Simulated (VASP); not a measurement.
# Cs4ErTe (I4mm) in VASP: relaxation of cell and atoms with PBE

Aim: the relaxation of cell and atoms of Cs4ErTe with PBE.

Everything below comes from runs of VASP 6.6.1. Logs are shortened: lines on timing, memory, paths and dates and some standing lists are left out, and cuts for length are marked.

## (1) The cell of the first run

It takes space group I4mm (No. 107, tetragonal). Conventional cell: a = 8.864 Å, b = 8.864 Å, c = 8.439 Å, α = 90.00°, β = 90.00°, γ = 90.00°. Cs (site symmetry m) has 1 Te at 3.36 Å and 3 Cs at 3.62 to 3.75 Å within 4.4 Å. Er (site symmetry 4mm) has 1 Te at 1.86 Å within 2.5 Å. Within 2.5 Å of Te (site symmetry 4mm) lie 1 Er at 1.86 Å.

The cell was generated, and may not be a known phase.

## (2) Relaxation of cell and atoms, PBE

Input file INCAR:

```
PREC = Accurate ; ENCUT = 500
EDIFF = 1E-7 ; ISMEAR = 0
SIGMA = 0.2 ; LREAL = False
LASPH = True ; NELM = 200
ALGO = Normal ; ISIF = 3
LWAVE = False ; LCHARG = False
GGA = PE ; IBRION = 2
NSW = 36 ; EDIFFG = -0.08
GGA_COMPAT = False ; NELMIN = 4
LMAXMIX = 6
```

Input file KPOINTS:

```
Automatic mesh
0
Gamma
  3 3 3
```

Input file POSCAR:

```
Cs4ErTe
1.0
   -4.4321664300      4.4321664300      4.2194013700
    4.4321664300     -4.4321664300      4.2194013700
    4.4321664300      4.4321664300     -4.2194013700
Cs Er Te
4 1 1
Direct
    0.9507609600      0.2391931100      0.2884321400
    0.9507609600      0.6623288200      0.7115678600
    0.2391931100      0.9507609600      0.2884321400
    0.6623288200      0.9507609600      0.7115678600
    0.4722259300      0.4722259300      0.0000000000
    0.6921581600      0.6921581600      0.0000000000
```

Potentials or basis: VASP PAW PBE potentials, release 64 (Cs_sv, Er_3, Te), 4f in core.

The run is started by

```
$ cat potpaw_PBE.64/Cs_sv/POTCAR potpaw_PBE.64/Er_3/POTCAR potpaw_PBE.64/Te/POTCAR > POTCAR
$ mpirun -np 1 vasp_std > vasp.out
```

OUTCAR:

```text
PREC = Accurate
   ENCUT = 500
   EDIFF = 1E-7
   ISMEAR = 0
   LREAL = False
   LASPH = True
   NELM = 200
   ISIF = 3
   GGA = PE
   IBRION = 2
   NSW = 36
   EDIFFG = -0.08
   NELMIN = 4

 ion  position               nearest neighbor table
   1  0.951  0.239  0.288-   6 3.36
   2  0.951  0.662  0.712-   6 3.36
   3  0.239  0.951  0.288-   6 3.36
   4  0.662  0.951  0.712-   6 3.36
   5  0.472  0.472  0.000-   6 1.86
   6  0.692  0.692  0.000-   5 1.86   4 3.36   2 3.36   1 3.36   3 3.36

 -----------------------------------------------------------------------------
|                                                                             |
|           W    W    AA    RRRRR   N    N  II  N    N   GGGG   !!!           |
|           W    W   A  A   R    R  NN   N  II  NN   N  G    G  !!!           |
|           W    W  A    A  R    R  N N  N  II  N N  N  G       !!!           |
|           W WW W  AAAAAA  RRRRR   N  N N  II  N  N N  G  GGG   !            |
|           WW  WW  A    A  R   R   N   NN  II  N   NN  G    G                |
|           W    W  A    A  R    R  N    N  II  N    N   GGGG   !!!           |
|                                                                             |
|     The distance between some ions is very small. Please check the          |
|     nearest-neighbor list in the OUTCAR file.                               |
|     I HOPE YOU KNOW WHAT YOU ARE DOING!                                     |
|                                                                             |
 -----------------------------------------------------------------------------

  LATTYP: Found a body centered tetragonal cell.
 ALAT       =     8.8643328600
 C/A-ratio  =     0.9519952458

  Lattice vectors:

 A1 = (  -4.4321664300,   4.4321664300,   4.2194013700)
 A2 = (   4.4321664300,  -4.4321664300,   4.2194013700)
 A3 = (   4.4321664300,   4.4321664300,  -4.2194013700)

Analysis of symmetry for initial positions (statically):
=====================================================================
 Subroutine PRICEL returns:
 Original cell was already a primitive cell.

 Routine SETGRP: Setting up the symmetry group for a
 body centered tetragonal supercell.

 Subroutine GETGRP returns: Found  8 space group operations
 (whereof  8 operations were pure point group operations)
 out of a pool of 16 trial point group operations.

The static configuration has the point symmetry C_4v.

Analysis of symmetry for dynamics (positions and initial velocities):
=====================================================================
 Subroutine PRICEL returns:
 Original cell was already a primitive cell.

 Routine SETGRP: Setting up the symmetry group for a
 body centered tetragonal supercell.

 Subroutine GETGRP returns: Found  8 space group operations
 (whereof  8 operations were pure point group operations)
 out of a pool of 16 trial point group operations.

The dynamic configuration has the point symmetry C_4v.

 Subroutine INISYM returns: Found  8 space group operations
 (whereof  8 operations are pure point group operations),
 and found     1 'primitive' translations

----------------------------------------------------------------------------------------

                                     Primitive cell

  volume of cell :     331.5454

  direct lattice vectors                    reciprocal lattice vectors
    -4.432166430  4.432166430  4.219401370     0.000000000  0.112811648  0.118500222
     4.432166430 -4.432166430  4.219401370     0.112811648  0.000000000  0.118500222
     4.432166430  4.432166430 -4.219401370     0.112811648  0.112811648  0.000000000

  length of vectors
     7.555894814  7.555894814  7.555894814     0.163611646  0.163611646  0.159539763

  position of ions in fractional coordinates (direct lattice)
     0.950760960  0.239193110  0.288432140
     0.950760960  0.662328820  0.711567860
     0.239193110  0.950760960  0.288432140
     0.662328820  0.950760960  0.711567860
     0.472225930  0.472225930  0.000000000
     0.692158160  0.692158160  0.000000000

  ion indices of the primitive-cell ions
   primitive index   ion index
                 1           1
                 2           2
                 3           3
                 4           4
                 5           5
                 6           6

----------------------------------------------------------------------------------------

 KPOINTS: Automatic mesh

Automatic generation of k-mesh.
 Grid dimensions read from file:
 generate k-points for:    3    3    3

 Generating k-lattice:

  Cartesian coordinates                     Fractional coordinates (reciprocal lattice)
     0.000000000  0.037603883  0.039500074     0.333333333  0.000000000  0.000000000
     0.037603883  0.000000000  0.039500074     0.000000000  0.333333333  0.000000000
     0.037603883  0.037603883  0.000000000     0.000000000  0.000000000  0.333333333

  Length of vectors
     0.054537215  0.054537215  0.053179921

  Shift w.r.t. Gamma in fractional coordinates (k-lattice)
     0.000000000  0.000000000  0.000000000

 Subroutine IBZKPT returns following result:
 ===========================================

 Found      6 irreducible k-points:

 Following reciprocal coordinates:
            Coordinates               Weight
  0.000000  0.000000  0.000000      1.000000
  0.333333  0.000000 -0.000000      8.000000
  0.333333  0.333333 -0.000000      8.000000
 -0.333333  0.333333  0.000000      4.000000
 -0.333333  0.333333  0.333333      4.000000
 -0.333333 -0.333333  0.333333      2.000000
   k-points           NKPTS =      6   k-points in BZ     NKDIM =      6   number of bands    NBANDS=     30
   number of dos      NEDOS =    301   number of ions     NIONS =      6
   total plane-waves  NPLWV = 175616
   dimension x,y,z NGX =    56 NGY =   56 NGZ =   56
   dimension x,y,z NGXF=   112 NGYF=  112 NGZF=  112
   ions per type =               4   1   1
   NGX,Y,Z   is equivalent  to a cutoff of  12.32, 12.32, 12.32 a.u.
   NGXF,Y,Z  is equivalent  to a cutoff of  24.64, 24.64, 24.64 a.u.
 SYSTEM =  unknown system
   PREC   = accura    normal or accurate (medium, high low for compatibility)
   ISTART =      0    job   : 0-new  1-cont  2-samecut
   ICHARG =      2    charge: 1-file 2-atom 10-const
   ISPIN  =      1    spin polarized calculation?
   LNONCOLLINEAR =      F non collinear calculations
   LSORBIT =      F    spin-orbit coupling
   LASPH  =      T    aspherical Exc in radial PAW
   ENCUT  =  500.0 eV  36.75 Ry    6.06 a.u.  13.78 13.78 13.78*2*pi/ulx,y,z
   NELM   =    200;   NELMIN=  4; NELMDL= -5     # of ELM steps
   EDIFF  = 0.1E-06   stopping-criterion for ELM
   LREAL  =      F    real-space projection
   EDIFFG = -.8E-01   stopping-criterion for IOM
   NSW    =     36    number of steps for IOM
   IBRION =      2    ionic relax: 0-MD 1-quasi-New 2-CG
   NFREE  =      1    steps in history (QN), initial steepest desc. (CG)
   ISIF   =      3    stress and relaxation
   ISYM   =      2    0-nonsym 1-usesym 2-fastsym
   POTIM  = 0.5000    time-step for ionic-motion
   TEBEG  =    0.0;   TEEND  =   0.0 temperature during run
   PSTRESS=    0.0 pullay stress
   NELECT =      51.0000    total number of electrons
   NUPDOWN=      -1.0000    fix difference up-down
   EMIN   =  10.00;   EMAX   =-10.00  energy-range for DOS
   EFERMI =   0.00;   METHOD = LEGACY
   ISMEAR =     0;   SIGMA  =   0.20  broadening in eV -4-tet -1-fermi 0-gaus
   EFERMI_NEDOS =   21; number of points for ismear=-14 and -15
   IALGO  =     38    algorithm
   IMIX   =      4    mixing-type and parameters
     AMIX     =   0.40;   BMIX     =  1.00
     AMIX_MAG =   1.60;   BMIX_MAG =  1.00
  volume/ion in A,a.u.               =      55.26       372.90
  Fermi-wavevector in a.u.,A,eV,Ry     =   0.877170  1.657611 10.468699  0.769428
  Thomas-Fermi vector in A             =   1.997082
   LORBIT       =      0    0 simple, 1 ext, 2 COOP (PROOUT), +10 PAW based schemes
   GGA     = PE    functional components
   LHFCALC =     F    Hartree Fock is set to
   AEXX    =    0.0000 exact exchange contribution
   IVDW    =     0    specifies the selected vdW correction
   LEPSILON=     F    determine dielectric tensor
   LRPA    =     F    only Hartree local field effects (RPA)
 conjugate gradient relaxation of ions
 non-spin polarized calculation
 Gauss-broadening in eV      SIGMA  =   0.20
  energy-cutoff  :      500.00
  volume of cell :      331.55
 maximum number of plane-waves:      8435
   NGX = 27   NGY = 27   NGZ = 27

--------------------------------------- Ionic step        1  -------------------------------------------

 number of electron      50.9999997 magnetization

 Free energy of the ion-electron system (eV)
  ---------------------------------------------------
  ext. energy  EPLUGINS =         0.00000000
  ---------------------------------------------------
  free energy    TOTEN  =         2.24650343 eV

  energy without entropy =        2.37041498  energy(sigma->0) =        2.30845920

------------------------ aborting loop because EDIFF is reached ----------------------------------------

  FORCE on cell =-STRESS in cart. coord.  units (eV):
  Direction    XX          YY          ZZ          XY          YZ          ZX
  --------------------------------------------------------------------------------------
  -------------------------------------------------------------------------------------
  Total        7.1611732      7.1611732     79.0012404      0.0000000     -0.0000000      0.0000000
  in kB       34.6060321     34.6060321    381.7697749      0.0000000     -0.0000000      0.0000000
  external PRESSURE =     150.3272797 kB  Pullay stress =       0.0000000 kB
[... 101 lines left out ...]
  FREE ENERGIE OF THE ION-ELECTRON SYSTEM (eV)
  ---------------------------------------------------
  free  energy   TOTEN  =        -3.9729307519 eV

  energy  without entropy=       -3.6843038650  energy(sigma->0) =       -3.82861731

[... ionic steps 4 to 33 ...]

--------------------------------------- Ionic step       34  -------------------------------------------

 number of electron      50.9999999 magnetization

------------------------ aborting loop because EDIFF is reached ----------------------------------------

  FORCE on cell =-STRESS in cart. coord.  units (eV):
  Direction    XX          YY          ZZ          XY          YZ          ZX
  --------------------------------------------------------------------------------------
  -------------------------------------------------------------------------------------
  Total        0.1890911      0.1890911      0.8874060      0.0000000      0.0000000      0.0000000
  in kB        0.6129728      0.6129728      2.8766865      0.0000000      0.0000000      0.0000000
  external PRESSURE =       1.3675440 kB  Pullay stress =       0.0000000 kB
[... 65 lines left out ...]
  energy  without entropy=      -11.0798845768  energy(sigma->0) =      -11.15012552

--------------------------------------- Ionic step       36  -------------------------------------------

 number of electron      50.9999998 magnetization

 Free energy of the ion-electron system (eV)
  ---------------------------------------------------
  ext. energy  EPLUGINS =         0.00000000
  ---------------------------------------------------
  free energy    TOTEN  =       -11.22119860 eV

  energy without entropy =      -11.07902008  energy(sigma->0) =      -11.15010934

 E-fermi :   1.0710     XC(G=0):  -6.0617

 val. band max:        0.9776560653   @ k =  -0.3333  -0.3333   0.3333
 cond. band min:       1.0755091925   @ k =  -0.3333   0.3333   0.3333
 fundamental gap:      0.0978531272
 Fermi energy:         1.0709526350

 k-point     1 :       0.0000    0.0000    0.0000
  band No.  band energies     occupation
      1     -25.9032      2.00000
      2     -25.9032      2.00000
      3     -25.6992      2.00000
      4     -22.6627      2.00000
      5     -22.6345      2.00000
      6     -22.6345      2.00000
[... 220 lines left out ...]
  FREE ENERGIE OF THE ION-ELECTRON SYSTEM (eV)
  ---------------------------------------------------
  free  energy   TOTEN  =       -11.2211985975 eV

  energy  without entropy=      -11.0790200839  energy(sigma->0) =      -11.15010934

 reached required accuracy - stopping structural energy minimisation
```

It took 29 min on 1 thread of Intel Xeon 6975P-C (Granite Rapids), shared host; peak memory 0.48 GiB.

Results:

```
Free energy                           : -11.2212 eV
Relaxed volume                        : 83.22 Å³/atom
Relaxed cell                          : a = 8.776 Å, b = 8.776 Å, c = 8.776 Å, α = 103.32°, β = 103.32°, γ = 122.62°
Space group after relaxing (to 0.1 Å) : I4mm (No. 107)
Energy gained by relaxing             : 2244.6 meV/atom
Ionic steps                           : 36
Pressure after relaxing               : 0.0 GPa
Largest force after relaxing          : 0.047 eV/Å
Band gap on the k mesh                : zero (an odd number of electrons rules out a gap without spin polarisation)
```

Forces on the atoms (eV/Å):
```
Cs   0.014  0.000  0.009
Cs  -0.014  0.000  0.009
Cs   0.000  0.014  0.009
Cs   0.000 -0.014  0.009
Er   0.000  0.000  0.010
Te   0.000  0.000 -0.047
```

Step by step:
```
step  energy change (eV)  largest force (eV/Å)  pressure (GPa)  volume (Å³)
   1              0.0000               40.6336           15.03       331.55
   2             -6.1678                4.6606            4.57       606.37
   3             -6.2194                4.6245            4.58       601.65
   4             -6.2885                4.5762            4.59       595.74
   5             -8.1988                5.0445            4.55       457.51
   6             -9.3055                5.0334            4.42       393.02
   7            -10.0796                5.2971            4.42       361.91
   8            -10.5269                5.2642            4.60       346.64
   9            -10.7240                5.0251            4.81       339.07
  10            -10.8009                4.7967            4.97       335.30
  11            -10.8308                4.6447            5.07       333.42
  12            -10.8432                4.5574            5.12       332.48
  13            -10.8486                4.5105            5.15       332.01
  14            -10.8511                4.4866            5.16       331.78
  15            -10.8524                4.4744            5.17       331.66
  16            -10.8529                4.4686            5.17       331.60
  17            -10.8532                4.4653            5.17       331.57
  18            -10.8534                4.4635            5.17       331.56
  19            -10.8535                4.4628            5.18       331.55
  20            -12.9673                1.6685            0.81       413.11
  21            -13.1307                1.3313            0.21       438.74
  22            -13.1385                0.9954           -0.53       493.12
  23            -13.1783                1.0933           -0.26       468.36
  24            -13.1790                1.1148           -0.22       464.68
  25            -13.3439                0.6252            0.02       458.56
  26            -13.3820                0.2482            0.29       454.09
  27            -13.3821                0.1927            0.27       454.41
  28            -13.3996                0.1764            0.18       462.23
  29            -13.4273                0.1274           -0.02       486.10
  30            -13.4293                0.1259           -0.08       493.94
  31            -13.4405                0.1315           -0.05       494.11
  32            -13.4604                0.1983            0.06       494.33
  33            -13.4411                0.3730            0.32       493.42
  34            -13.4619                0.2723            0.14       494.24
  35            -13.4669                0.0940            0.08       497.38
  36            -13.4677                0.0475            0.05       499.34
```

Final structure:
```
CELL_PARAMETERS angstrom
-5.44351 5.44351 4.21288
5.44351 -5.44351 4.21288
5.44351 5.44351 -4.21288
ATOMIC_POSITIONS crystal
Cs 0.96292 0.25393 0.29101
Cs 0.96292 0.67190 0.70899
Cs 0.25393 0.96292 0.29101
Cs 0.67190 0.96292 0.70899
Er 0.39082 0.39082 0.00000
Te 0.72494 0.72494 0.00000
```

Caveat: the volume moved by over 15 % at a fixed basis, so the end points are rough; the highest band is partly filled, so the run has too few bands; spin-orbit coupling is left out, which moves the levels of the heavy elements; the 4f electrons are frozen in the core, so they carry no moment and show no levels; the relaxation stopped at a loose force limit of 0.08 eV/Å, so its end isn't a converged minimum. Spin polarisation is off, so any magnetic state and its effect on volume and gap are missing.

The gap in the log of VASP goes by the Fermi energy; the results here count the filled bands.